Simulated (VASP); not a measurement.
# Sc12H (a cell with a defect) in VASP: further runs, part 3 of 3

VASP 6.6.1. Earlier steps stand in the parts before.

### 4 Single point, PBEsol

INCAR reads:

```
ALGO     = Normal         # electronic algorithm
EDIFF    = 1E-6           # SCF threshold, eV
ENCUT    = 520            # plane-wave cutoff, eV
GGA      = PS             # functional
ISIF     = 2              # what is computed and relaxed
ISMEAR   = -1             # smearing method
LASPH    = T              # aspherical terms in the spheres
LCHARG   = F              # write CHGCAR
LREAL    = F              # projectors in reciprocal space
LWAVE    = F              # write WAVECAR
NBANDS   = 78             # bands
NELM     = 100            # most SCF steps
PREC     = Accurate       # precision mode
SIGMA    = 0.15           # smearing width, eV
```

KPOINTS reads:

```
k-points
0
Gamma
  2 1 2
```

POSCAR reads:

```
Sc12H
1.0
    6.6200000000      0.0000000000      0.0000000000
   -4.9650000000      8.5996320000      0.0000000000
    0.0000000000      0.0000000000      5.2761400000
Sc H
12 1
Direct
   -0.0029738003     -0.0193729220     -0.0059702737
    0.1763998833      0.2077879612      0.4363227663
    0.0616808843      0.3382935456     -0.0507378500
    0.2174985679      0.5596053413      0.5058811934
   -0.0393694403      0.6797732740      0.0222700686
    0.1552137102      0.9033060950      0.5210627466
    0.4470715862     -0.0098260019     -0.0041507617
    0.6723424966      0.1956711636      0.5038152892
    0.5076980231      0.3400726915      0.0272926799
    0.6590572251      0.5781991602      0.5398643705
    0.4963663907      0.6761219550      0.0000568597
    0.6531170046      0.8846192488      0.5218777364
    0.4831034174     -0.0066979610      0.6261774707
```

Launch:

```
cat potpaw_PBE.64/Sc_sv/POTCAR potpaw_PBE.64/H/POTCAR > POTCAR
mpirun -np 1 vasp_std > vasp.out
```

Run time: 6.7 min. Hardware: 1 thread of Intel Xeon Platinum 8488C (Sapphire Rapids), shared host; peak memory 0.42 GiB.

The run converged. Its results:

```
Free energy            : -82.1563 eV
Pressure               : -0.1 GPa
Largest force          : 1.775 eV/Å
Band gap on the k mesh : zero (an odd number of electrons rules out a gap without spin polarisation)
```

Forces on the atoms (eV/Å):
```
Sc  -1.336  1.165  0.104
Sc  -0.237  0.478  1.021
Sc  -1.047 -0.511  0.438
Sc  -1.584 -0.332 -0.451
Sc   1.388 -0.477  0.104
Sc   0.598 -0.954 -0.453
Sc   0.979  0.198  0.527
Sc  -0.195  1.521 -0.257
Sc   0.640  0.024 -0.763
Sc   0.804 -0.759 -0.375
Sc  -0.213 -0.067  0.544
Sc   0.153  0.088 -0.426
H    0.049 -0.374 -0.012
```

Stress tensor (GPa, compression positive):
```
 0.37  0.11  0.18
 0.11  0.43 -0.36
 0.18 -0.36 -1.12
```

Levels at points of the mesh, in eV from the Fermi level:
| k point | band 64 | band 65 | band 66 | band 67 | band 68 | band 69 |
| --- | --- | --- | --- | --- | --- | --- |
| (0.00, 0.00, 0.00) | -0.50 | -0.46 | -0.37 | -0.24 | -0.13 | -0.01 |
| (0.50, 0.00, 0.00) | -0.40 | -0.34 | -0.32 | -0.23 | -0.02 | 0.14 |
| (0.00, 0.00, 0.50) | -0.05 | -0.03 | 0.09 | 0.14 | 0.17 | 0.32 |
| (0.50, 0.00, 0.50) | -0.11 | -0.08 | 0.04 | 0.05 | 0.15 | 0.24 |

Caveat: the k points lie up to 0.66 Å⁻¹ apart, too coarse for converged energies and pressures of a metal; the PAW data sets were made with another functional, which shifts forces and pressure a little.

### 5 Single point, PBEsol

INCAR reads:

```
SYSTEM = Sc12H
PREC     = Accurate       ! precision mode
ENCUT    = 520            ! plane-wave cutoff, eV
EDIFF    = 1E-6           ! SCF threshold, eV
ISMEAR   = -1             ! smearing method
SIGMA    = 0.15           ! smearing width, eV
LREAL    = .False.        ! projectors in reciprocal space
LASPH    = .True.         ! aspherical terms in the spheres
NELM     = 100            ! most SCF steps
ALGO     = Normal         ! electronic algorithm
ISIF     = 2              ! what is computed and relaxed
LWAVE    = .False.        ! write WAVECAR
LCHARG   = .False.        ! write CHGCAR
GGA      = PS             ! functional
NBANDS   = 78             ! bands
```

KPOINTS reads:

```
regular mesh
0
Gamma
  2 1 2
  0 0 0
```

POSCAR reads:

```
Sc12H
1.0
    6.6200000000      0.0000000000      0.0000000000
   -4.9650000000      8.5996320000      0.0000000000
    0.0000000000      0.0000000000      5.2761400000
Sc H
12 1
Direct
   -0.0243248169     -0.0092910952     -0.0122437994
    0.1839293847      0.2075553931      0.4145833886
    0.0793525297      0.3293280457     -0.0836975516
    0.2004345370      0.5558261098      0.4906617338
   -0.0360488499      0.6791453402      0.0457341920
    0.1426961144      0.8935847487      0.5222568014
    0.4357095528     -0.0143610796      0.0239758611
    0.6887905357      0.2012876830      0.4991148832
    0.5399927776      0.3460729482      0.0170389717
    0.6610456823      0.5808504364      0.5602201610
    0.4873288321      0.6808896009      0.0187637174
    0.6454177059      0.8835378072      0.5207784479
    0.4726221007     -0.0134424357      0.6445052633
```

Launch:

```
cat potpaw_PBE.64/Sc_sv/POTCAR potpaw_PBE.64/H/POTCAR > POTCAR
mpirun -np 1 vasp_std > vasp.out
```

It took 5.4 min on 1 thread of Intel Xeon Platinum 8488C (Sapphire Rapids), shared host; peak memory 0.41 GiB.

The run converged. Its results:

| Property | Result |
| --- | --- |
| Free energy | -82.3057 eV |
| Pressure | -0.9 GPa |
| Largest force | 1.252 eV/Å |
| Band gap on the k mesh | zero (an odd number of electrons rules out a gap without spin polarisation) |

Forces in eV/Å, atoms in the order of the input:
```
Sc  -0.447  0.171  0.017
Sc  -0.076  0.526  0.947
Sc  -0.925  0.046  0.619
Sc  -1.224 -0.266 -0.020
Sc   0.834 -0.129 -0.150
Sc   0.618 -0.343  0.020
Sc   0.677  0.440 -0.268
Sc  -0.312  0.573  0.079
Sc   0.283 -0.157 -0.470
Sc   0.435 -0.875 -0.451
Sc   0.117 -0.314  0.084
Sc  -0.017  0.147 -0.247
H    0.038  0.181 -0.161
```

Stress tensor (GPa, compression positive):
```
-1.61  0.17  0.50
 0.17  0.04 -0.20
 0.50 -0.20 -1.13
```

Levels at points of the mesh, in eV from the Fermi level:
| k point | band 62 | band 63 | band 64 | band 65 | band 66 | band 67 | band 68 | band 69 | band 70 | band 71 |
| --- | --- | --- | --- | --- | --- | --- | --- | --- | --- | --- |
| (0.00, 0.00, 0.00) | -0.53 | -0.48 | -0.41 | -0.39 | -0.33 | -0.18 | -0.10 | -0.01 | 0.18 | 0.42 |
| (0.50, 0.00, 0.00) | -0.46 | -0.43 | -0.40 | -0.38 | -0.35 | -0.18 | -0.08 | 0.15 | 0.23 | 0.36 |
| (0.00, 0.00, 0.50) | -0.38 | -0.17 | -0.03 | 0.02 | 0.08 | 0.12 | 0.25 | 0.28 | 0.39 | 0.47 |
| (0.50, 0.00, 0.50) | -0.23 | -0.19 | -0.10 | -0.09 | 0.01 | 0.07 | 0.16 | 0.18 | 0.31 | 0.37 |

Caveat: the k points lie up to 0.66 Å⁻¹ apart, too coarse for converged energies and pressures of a metal; the PAW data sets were made with another functional, which shifts forces and pressure a little.

### 6 Single point, PBEsol

INCAR reads:

```
PREC = Accurate
ENCUT = 520
EDIFF = 1E-7
ISMEAR = -1
SIGMA = 0.15
LREAL = False
LASPH = True
NELM = 100
ALGO = Normal
ISIF = 2
LWAVE = False
LCHARG = False
GGA = PS
NBANDS = 78
```

KPOINTS reads:

```
regular mesh
0
Gamma
  2 1 2
```

POSCAR reads:

```
Sc12H
1.0
    6.6200000000      0.0000000000      0.0000000000
   -4.9650000000      8.5996320000      0.0000000000
    0.0000000000      0.0000000000      5.2761400000
Sc H
12 1
Direct
   -0.0578354389      0.0059072295     -0.0153142259
    0.1992736445      0.2217304182      0.4361142805
    0.0629396664      0.3232347617     -0.0855549701
    0.1345232368      0.5448023822      0.4763330768
   -0.0063761012      0.6736334764      0.0591151865
    0.1443114961      0.8741071711      0.5233371366
    0.4602207257     -0.0063723657      0.0362386138
    0.7092682339      0.2266376050      0.4936563473
    0.5777897214      0.3472241603     -0.0136842464
    0.6613115988      0.5595937128      0.5576614722
    0.4772768277      0.6772150250      0.0407115808
    0.6413546873      0.8863983947      0.5090084797
    0.4844538115     -0.0011512121      0.6250592289
```

Potentials or basis: VASP PAW PBE potentials, release 64 (Sc_sv, H).

Launch:

```
cat potpaw_PBE.64/Sc_sv/POTCAR potpaw_PBE.64/H/POTCAR > POTCAR
mpirun -np 1 vasp_std > vasp.out
```

It took 7.3 min on 1 thread of Intel Xeon Platinum 8488C (Sapphire Rapids), shared host; peak memory 0.42 GiB.

The run converged. Its results:

```yaml
Free_energy: -82.5021 eV
Pressure: -1.6 GPa
Largest_force: 1.402 eV/Å
Band_gap_on_the_k_mesh: zero (an odd number of electrons rules out a gap without spin polarisation)
```

Forces on the atoms (eV/Å):
```
Sc   0.988 -0.905  0.246
Sc   0.125  0.043  0.125
Sc  -0.559  1.017  0.786
Sc   0.441  0.097  0.741
Sc  -0.495  0.034 -0.835
Sc  -0.134  0.538  0.428
Sc   0.003  0.305 -0.874
Sc  -0.172 -0.618 -0.126
Sc  -0.560 -0.314  0.401
Sc  -0.306 -0.061 -0.530
Sc   0.610 -0.292 -0.564
Sc   0.221 -0.094  0.210
H   -0.162  0.250 -0.006
```

Stress tensor (GPa, compression positive):
```
-3.21  0.24  0.69
 0.24 -0.08 -0.10
 0.69 -0.10 -1.61
```

Levels at points of the mesh, in eV from the Fermi level:
```tsv
k point	band 64	band 65	band 66	band 67	band 68	band 69
(0.00, 0.00, 0.00)	-0.37	-0.35	-0.27	-0.08	-0.05	0.00
(0.50, 0.00, 0.00)	-0.42	-0.33	-0.26	-0.21	-0.18	0.11
(0.00, 0.00, 0.50)	-0.08	-0.07	0.05	0.19	0.22	0.29
(0.50, 0.00, 0.50)	-0.11	0.00	0.04	0.07	0.17	0.25
```

Caveat: the k points lie up to 0.66 Å⁻¹ apart, too coarse for converged energies and pressures of a metal; the PAW data sets were made with another functional, which shifts forces and pressure a little.

### 7 The runs side by side

| task | cell | gap on the mesh (eV) | pressure (GPa) | largest force (eV/Å) |
| --- | --- | --- | --- | --- |
| single point | as given, atomic positions A | none | -2.2 | 0.04 |
| relaxation of the atoms | atoms relaxed, atomic positions B | none | -2.2 | 0.06 |
| single point | as given, atomic positions C | none | -0.1 | 1.78 |
| single point | as given, atomic positions D | none | -0.9 | 1.25 |
| single point | as given, atomic positions E | none | -1.6 | 1.40 |

Alike in all rows: level PBEsol; potentials or basis VASP PAW PBE potentials, release 64 (Sc_sv, H); no spin polarisation; k mesh 2 × 1 × 2; cutoff (eV) 520; smearing fermi-dirac 0.15 eV.

Caveats: all runs use coarse meshes; the PAW data sets were made with another functional, which shifts forces and pressure a little; the relaxation stopped at a loose force limit of 0.08 eV/Å, so its end isn't a converged minimum (at least some runs).

Absolute energies hang on the potentials; compare differences alone.
